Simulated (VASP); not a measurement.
VASP runs on Ga (space group Cmce) share one base input (PBE GGA, plane waves, VASP's PBE PAW potentials (set 64)) and change the settings named in each case.

POSCAR:
```
Ga
1.0
  2.2600000000  -3.8300000000   0.0000000000
  2.2600000000   3.8300000000   0.0000000000
  0.0000000000   0.0000000000   4.5300000000
Ga
4
Cart
  2.2600000000   2.6434660000   4.1630700000
  2.2600000000   1.1865340000   1.8980700000
  2.2600000000  -1.1865340000   2.6319300000
  2.2600000000  -2.6434660000   0.3669300000
```

### INCAR
```
SYSTEM = Ga
PREC = Accurate
ENCUT = 300
EDIFF = 1E-6
NELM = 100
ALGO = Normal
LREAL = .FALSE.
LASPH = .TRUE.
ISMEAR = 0
SIGMA = 0.272
GGA = PE
LMAXMIX = 4
LWAVE = .FALSE.
LCHARG = .FALSE.
ISIF = 2
```

KPOINTS:
```
Automatic
0
G
4 4 4
```

POTCAR, in this order: Ga_d (PBE.64 set). Program: vasp_std.

```csv
change,E(σ→0) (eV/atom),pressure (GPa),largest force (eV/Å),−TS (eV)
base run,-2.9241,1.96,0.253,-0.0395
"GGA removed, POTCAR Ga_d (LDA.64 set)",-3.6160,(withheld),(withheld),(withheld)
"GGA_COMPAT = .FALSE., LNONCOLLINEAR = .TRUE., LSORBIT = .TRUE., MAGMOM = 0.0 0.0 0.0 0.0 0.0 0.0 0.0 0.0 0.0 0.0 0.0 0.0, program vasp_ncl",-2.9298,(withheld),0.253,(withheld)
KPOINTS 2×2×2 Γ-centred mesh,-2.5064,5.94,0.834,-0.0926
```

Complete the blanks.

- GGA removed, POTCAR Ga_d (LDA.64 set), pressure (GPa): -3.56
- GGA removed, POTCAR Ga_d (LDA.64 set), largest force (eV/Å): 0.299
- GGA removed, POTCAR Ga_d (LDA.64 set), −TS (eV): -0.0376
- GGA_COMPAT = .FALSE., LNONCOLLINEAR = .TRUE., LSORBIT = .TRUE., MAGMOM = 0.0 0.0 0.0 0.0 0.0 0.0 0.0 0.0 0.0 0.0 0.0 0.0, program vasp_ncl, pressure (GPa): 1.99
- GGA_COMPAT = .FALSE., LNONCOLLINEAR = .TRUE., LSORBIT = .TRUE., MAGMOM = 0.0 0.0 0.0 0.0 0.0 0.0 0.0 0.0 0.0 0.0 0.0 0.0, program vasp_ncl, −TS (eV): -0.0392

Energies of different potentials or functionals have different zeros.  At 300 eV the pressure can carry a Pulay error. The 4×4×4 mesh is still coarse for this metal, so energies, pressures and forces can also carry a k-point error.

Left out are runs that ran out of time, are held back, or changed the cell or the kind of run, fixed moments of cells without a moment, rows past the twelfth, gaps on odd meshes, pressures of charged cells and columns that move by less than the noise.

The structure is a typed Ga crystal (Cmce). The cell was not relaxed at this level, forces remain on its atoms.
